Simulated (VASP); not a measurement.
Level of theory: PBE GGA, VASP's PBE PAW potentials (set 64) (plane waves; VASP 6.6.1).

Input for VASP

File POSCAR:
```
K2S
1
    0.0000000000     3.7791000000     3.7791000000
    3.7791000000     0.0000000000     3.7791000000
    3.7791000000     3.7791000000     0.0000000000
K S
2 1
Direct
  0.2500000000   0.2500000000   0.2500000000
  0.7500000000   0.7500000000   0.7500000000
  0.0000000000   0.0000000000   0.0000000000
```

KPOINTS:
```
Automatic mesh
0
gamma
  5 5 5
```

### INCAR
```
SYSTEM = K2S
PREC = Accurate
ENCUT = 800
EDIFF = 1E-6
NELM = 100
ALGO = Normal
LREAL = .FALSE.
LASPH = .TRUE.
ISMEAR = 0
SIGMA = 0.05
GGA = PE
LWAVE = .FALSE.
LCHARG = .FALSE.
ISIF = 2
```

POTCAR, in this order: K_sv S_h (PBE.64 set). Program: vasp_std.

Output of the run:

File OUTCAR:
```
 ion  position               nearest neighbor table
   1  0.250  0.250  0.250-   2 3.78   2 3.78   2 3.78   2 3.78   2 3.78   2 3.78
   2  0.750  0.750  0.750-   1 3.78   1 3.78   1 3.78   1 3.78   1 3.78   1 3.78
   3  0.000  0.000  0.000-
  LATTYP: Found a face centered cubic cell.
 ALAT       =     7.5582000000
 Subroutine PRICEL returns:
 Original cell was already a primitive cell.
 Subroutine GETGRP returns: Found 48 space group operations
The static configuration has the point symmetry O_h .
The dynamic configuration has the point symmetry O_h .
 Subroutine INISYM returns: Found 48 space group operations
 Subroutine IBZKPT returns following result:
 Found     10 irreducible k-points:

 Following reciprocal coordinates:
            Coordinates               Weight
  0.000000  0.000000  0.000000      1.000000
  0.200000  0.000000  0.000000      8.000000
  0.400000  0.000000  0.000000      8.000000
  0.200000  0.200000  0.000000      6.000000
  0.400000  0.200000  0.000000     24.000000
 -0.400000  0.200000  0.000000     24.000000
 -0.200000  0.200000  0.000000     12.000000
  0.400000  0.400000  0.000000      6.000000
 -0.400000  0.400000  0.000000     12.000000
 -0.400000  0.400000  0.200000     24.000000
   k-points           NKPTS =     10   k-points in BZ     NKDIM =     10   number of bands    NBANDS=     16
   number of dos      NEDOS =    301   number of ions     NIONS =      3
   total plane-waves  NPLWV = 125000
   dimension x,y,z NGX =    50 NGY =   50 NGZ =   50
   dimension x,y,z NGXF=   100 NGYF=  100 NGZF=  100
   ions per type =               2   1
   PREC   = accura    normal or accurate (medium, high low for compatibility)
   ISTART =      0    job   : 0-new  1-cont  2-samecut
   ICHARG =      2    charge: 1-file 2-atom 10-const
   ISPIN  =      1    spin polarized calculation?
   LNONCOLLINEAR =      F non collinear calculations
   LSORBIT =      F    spin-orbit coupling
   INIWAV =      1    electr: 0-lowe 1-rand  2-diag
...
```

OSZICAR:
```
       N       E                     dE             d eps       ncg     rms          rms(c)
DAV:   1     0.203770130892E+03    0.20377E+03   -0.13612E+04   320   0.177E+03
DAV:   2     0.809764322333E+01   -0.19567E+03   -0.19195E+03   336   0.398E+02
DAV:   3    -0.103044680294E+02   -0.18402E+02   -0.18320E+02   544   0.961E+01
DAV:   4    -0.108556732593E+02   -0.55121E+00   -0.55093E+00   464   0.164E+01
DAV:   5    -0.108822576925E+02   -0.26584E-01   -0.26584E-01   528   0.232E+00    0.480E+00
DAV:   6    -0.948122115107E+01    0.14010E+01   -0.43778E+00   336   0.879E+00    0.381E+00
DAV:   7    -0.939813236888E+01    0.83089E-01   -0.10636E+00   432   0.391E+00    0.266E+00
DAV:   8    -0.942974355779E+01   -0.31611E-01   -0.34633E-01   360   0.254E+00    0.879E-01
DAV:   9    -0.940956320736E+01    0.20180E-01   -0.12893E-01   384   0.112E+00    0.292E-01
DAV:  10    -0.941446691217E+01   -0.49037E-02   -0.82126E-03   368   0.425E-01    0.118E-01
DAV:  11    -0.941502441553E+01   -0.55750E-03   -0.46044E-03   408   0.236E-01    0.530E-02
DAV:  12    -0.941523193275E+01   -0.20752E-03   -0.45129E-04   360   0.926E-02    0.126E-02
DAV:  13    -0.941524480778E+01   -0.12875E-04   -0.13449E-04   440   0.384E-02    0.520E-03
DAV:  14    -0.941524530578E+01   -0.49800E-06   -0.10137E-05   336   0.153E-02    0.253E-03
DAV:  15    -0.941524550539E+01   -0.19961E-06   -0.11197E-06   336   0.521E-03
   1 F= -.94152455E+01 E0= -.94152455E+01  d E =-.195505E-13
```

OUTCAR:
```
------------------------ aborting loop because EDIFF is reached ----------------------------------------
  FORCE on cell =-STRESS in cart. coord.  units (eV):
  Direction    XX          YY          ZZ          XY          YZ          ZX
  --------------------------------------------------------------------------------------
  Total       -0.4032288     -0.4032288     -0.4032288     -0.0000000      0.0000000      0.0000000
  in kB       -5.9850389     -5.9850389     -5.9850389     -0.0000000      0.0000000      0.0000000
  external PRESSURE =      -5.9850389 kB  Pullay stress =       0.0000000 kB
  volume of cell :      107.94
      direct lattice vectors                 reciprocal lattice vectors
     0.000000000  3.779100000  3.779100000    -0.132306634  0.132306634  0.132306634
     3.779100000  0.000000000  3.779100000     0.132306634 -0.132306634  0.132306634
     3.779100000  3.779100000  0.000000000     0.132306634  0.132306634 -0.132306634
  FREE ENERGIE OF THE ION-ELECTRON SYSTEM (eV)
  ---------------------------------------------------
  free  energy   TOTEN  =        -9.4152455054 eV

  energy  without entropy=       -9.4152455054  energy(sigma->0) =       -9.41524551
```
(Selected blocks of OUTCAR.)

The compound is K2S in the antifluorite structure. The cell was not relaxed at this level. The run is one of a series of settings (ENCUT = 800, POTCAR K_sv S_h (PBE.64 set) against the base run), some of them coarse on purpose.
